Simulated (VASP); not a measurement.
The cell holds one Ba (bcc) (100) slab, with vacuum along c, ions free to move until forces fall under 0.03 eV/Å, no reconstruction beyond this cell, dipole correction on.

Input:

```
Ba
1.0
    5.02717     0.00000     0.00000
    0.00000     5.02717     0.00000
    0.00000     0.00000    30.10294
Ba
6
Direct
  0.50000   0.00000   0.29073
  0.00000   0.50000   0.37619
  0.50000   0.00000   0.45675
  0.00000   0.50000   0.54325
  0.50000   0.00000   0.62381
  0.00000   0.50000   0.70927
```

Calculation: PBE GGA, VASP's PBE PAW potentials (set 64) (plane waves; VASP 6.6.1). Run with 400 eV cut-off, 6×6×1 Γ-centred mesh, first-order Methfessel-Paxton smearing of 0.10 eV, potentials Ba_sv.

Slab and bulk use different k-meshes, so the surface energy is good to a few per cent at best. Unless said otherwise, spin-orbit coupling is left out, though it shifts the bands of the heavy elements here.

Problem. Predict its surface energy, work function, band gap (on the k-mesh).

Solution. 
- surface energy = 0.32 J/m²
- work function = 2.30 eV
- band gap (on the k-mesh) = none (metal, semimetal or under 0.01 eV)

The cell is a thin slab with vacuum, built from Ba (bcc): (100) face.
